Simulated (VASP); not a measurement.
Computed with LDA (Ceperley-Alder, Perdew-Zunger), VASP's LDA PAW potentials (set 64) (plane waves; VASP).

VASP input:

**POSCAR**
```
PbS
4.1743480
  0.0000000000   0.7071067169   0.7071067169
  0.7071067169   0.0000000000   0.7071067169
  0.7071067169   0.7071067169   0.0000000000
Pb S
1 1
Cart
  0.0000000000   0.0000000000   0.0000000000
  0.7071067169   0.7071067169   0.7071067169
```

**KPOINTS**
```
Automatic
0
G
  9 9 9
```

File KPOINTS_OPT:
```
k-points along high-symmetry lines
16
Line-mode
Reciprocal
  0.000000   0.000000   0.000000 ! GAMMA
  0.500000   0.000000   0.500000 ! X

  0.500000   0.000000   0.500000 ! X
  0.625000   0.250000   0.625000 ! U

  0.375000   0.375000   0.750000 ! K
  0.000000   0.000000   0.000000 ! GAMMA

  0.000000   0.000000   0.000000 ! GAMMA
  0.500000   0.500000   0.500000 ! L

  0.500000   0.500000   0.500000 ! L
  0.500000   0.250000   0.750000 ! W

  0.500000   0.250000   0.750000 ! W
  0.500000   0.000000   0.500000 ! X
```

### INCAR
```
SYSTEM  =  PbS
PREC  =  Accurate; ENCUT  =  400; LREAL  =  .FALSE.
LASPH  =  .TRUE.
EDIFF  =  1E-7; NELM  =  100; ALGO  =  Normal
LMAXMIX  =  4
ISMEAR  =  0; SIGMA  =  0.05
ISIF  =  2
LWAVE  =  .TRUE.; LCHARG  =  .FALSE.; LORBIT  =  11
```

POTCAR, in this order: Pb_d S (LDA.64 set). Program: vasp_std.

Output

File OSZICAR:
```
       N       E                     dE             d eps       ncg     rms          rms(c)
DAV:   1     0.147585480862E+03    0.14759E+03   -0.84947E+03   986   0.124E+03
DAV:   2     0.160626898867E+01   -0.14598E+03   -0.14213E+03  1052   0.334E+02
DAV:   3    -0.101512383436E+02   -0.11758E+02   -0.11657E+02  1286   0.100E+02
DAV:   4    -0.104255211156E+02   -0.27428E+00   -0.27419E+00  1126   0.180E+01
DAV:   5    -0.104359097883E+02   -0.10389E-01   -0.10388E-01  1432   0.324E+00    0.458E+00
DAV:   6    -0.100027633351E+02    0.43315E+00   -0.13675E+00  1498   0.942E+00    0.324E+00
DAV:   7    -0.999575299969E+01    0.70103E-02   -0.11146E-01  1042   0.193E+00    0.175E+00
DAV:   8    -0.999224674818E+01    0.35063E-02   -0.10753E-02  1196   0.123E+00    0.157E-01
DAV:   9    -0.999196009485E+01    0.28665E-03   -0.20492E-03  1448   0.414E-01    0.774E-02
DAV:  10    -0.999198062129E+01   -0.20526E-04   -0.13204E-04  1040   0.811E-02    0.424E-02
DAV:  11    -0.999197718400E+01    0.34373E-05   -0.19724E-05  1282   0.569E-02    0.116E-02
DAV:  12    -0.999197714069E+01    0.43304E-07   -0.66218E-07  1304   0.117E-02
   1 F= -.99919771E+01 E0= -.99919771E+01  d E =-.129220E-11
       N       E                     dE             ncg
       N       E                     dE             ncg
       N       E                     dE             ncg
```

OUTCAR:
```
------------------------ aborting loop because EDIFF is reached ----------------------------------------
  FORCE on cell =-STRESS in cart. coord.  units (eV):
  Direction    XX          YY          ZZ          XY          YZ          ZX
  --------------------------------------------------------------------------------------
  Total       -0.5728134     -0.5728134     -0.5728134      0.0000000     -0.0000000      0.0000000
  in kB      -17.8432064    -17.8432064    -17.8432064      0.0000000     -0.0000000      0.0000000
  external PRESSURE =     -17.8432064 kB  Pullay stress =       0.0000000 kB
  volume of cell :       51.43
      direct lattice vectors                 reciprocal lattice vectors
     0.000000000  2.951709509  2.951709509    -0.169393363  0.169393363  0.169393363
     2.951709509  0.000000000  2.951709509     0.169393363 -0.169393363  0.169393363
     2.951709509  2.951709509  0.000000000     0.169393363  0.169393363 -0.169393363
  FREE ENERGIE OF THE ION-ELECTRON SYSTEM (eV)
  ---------------------------------------------------
  free  energy   TOTEN  =        -9.9919771407 eV

  energy  without entropy=       -9.9919771407  energy(sigma->0) =       -9.99197714

 total charge

# of ion       s       p       d       tot
------------------------------------------
    1        1.480   0.535   9.842  11.857
    2        1.352   2.315   0.000   3.668
--------------------------------------------------
tot          2.833   2.850   9.842  15.525
```
(Selected blocks of OUTCAR.)

The compound is PbS in the rock salt structure. This cell is one point of a volume scan, at 1.03 of the reference volume.
